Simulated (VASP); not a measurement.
The cell holds one Bi₂Se₃ (tetradymite) monolayer, with vacuum along c. Ionisation potential and electron affinity count from the cell's own band edges, surface states included. HSE06 is taken at the same geometry.

Consider the following.

```
Bi2Se3
1.0
    4.18887     0.00000     0.00000
   -2.09443     3.62766     0.00000
    0.00000     0.00000    24.62554
Bi Se
2 3
Direct
  0.33333   0.66667   0.42083
  0.00000   0.00000   0.57917
  0.00000   0.00000   0.35746
  0.66667   0.33333   0.50000
  0.33333   0.66667   0.64254
```

These are PBE GGA, VASP's PBE PAW potentials (set 64) (plane waves; VASP 6.6.1) values and carry that method's errors. Run with 400 eV cut-off, 12×12×1 Γ-centred mesh, Gaussian smearing of 0.050 eV, potentials Bi_d Se.

**Question.** Predict its energy to cut it from the bulk, per area, ionisation potential, electron affinity, ionisation potential (HSE06), electron affinity (HSE06), HSE06 gap on the mesh.

**Answer.** 
```json
{
  "energy_to_cut_it_from_the_bulk_per_area": "0.7 meV/Å²",
  "ionisation_potential": "6.01 eV",
  "electron_affinity": "5.15 eV",
  "ionisation potential (HSE06)": "6.46 eV",
  "electron affinity (HSE06)": "5.04 eV",
  "HSE06 gap on the mesh": "1.42 eV"
}
```

The cell is a sheet with vacuum, built from Bi2Se3 (tetradymite).
